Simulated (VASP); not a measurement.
All values below come from PBEsol GGA, VASP's PBE PAW potentials (set 64) (plane waves; VASP).

Gaps are without spin-orbit coupling.

Q: Order these relaxed crystals by band gap, smallest first: RbH, Fm-3m (225); CuCl, F-43m (216); PbSe, Fm-3m (225); MnF2, P4_2/mnm (136).

A: PbSe, Fm-3m (225) (0.17 eV), CuCl, F-43m (216) (0.56 eV), MnF2, P4_2/mnm (136) (2.05 eV), RbH, Fm-3m (225) (2.68 eV)
